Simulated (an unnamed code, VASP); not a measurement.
**EuIr in VASP and in the unnamed code**

```
Eu Ir
1.0
     0.00000    2.89174    2.89174
     2.89174    0.00000    2.89174
     5.78348    5.78348    0.00000
Eu Ir
2 2
Cartesian
  0.0000 0.0000 0.0000
  2.8917 2.8917 0.0000
  2.8917 2.8917 2.8917
  5.7835 5.7835 2.8917
```

The cell was built by a generator and needn't be a form met in nature.

Alike in both runs: functional PBE; k mesh 6 × 6 × 3; collinear spin.

The unnamed code relaxed the structure, and its values are those at the end. VASP's run is a single point on that final structure, the one shown.

```csv
,VASP,unnamed code
version,VASP 6.6.1,unnamed code
potentials or method,"VASP PAW PBE potentials, release 64 (Eu, Ir)",PAW plane waves
plane-wave cutoff (eV),520,420
occupations,"fermi-dirac, width 0.1 eV",fermi-dirac
valence electrons in the cell,52,68
```

```tsv
	VASP	unnamed code	unnamed code less VASP
gap on the k mesh at the Fermi level (eV)	none	none	-
pressure (GPa)	0.1	0.0	-0.11
net moment per atom (μB)	2.99	2.99	0.000
size of the moment on the site where the two differ most (μB)	6.26	6.36	+0.100
```

Site moments also hang on the region over which each program counts them. A gap of «none» marks a metal or a gap that the smearing closes. The two sets of potentials don't hold the same shells in valence. The unnamed code warned: «given_moment_on_shells».

Caveats: without U or exact exchange the f levels are misplaced, which can close gaps and shift moments and volumes. The state reached can hang on the start; a lower one may exist. Spin-orbit coupling is left out, which matters for the levels of Eu, Ir.
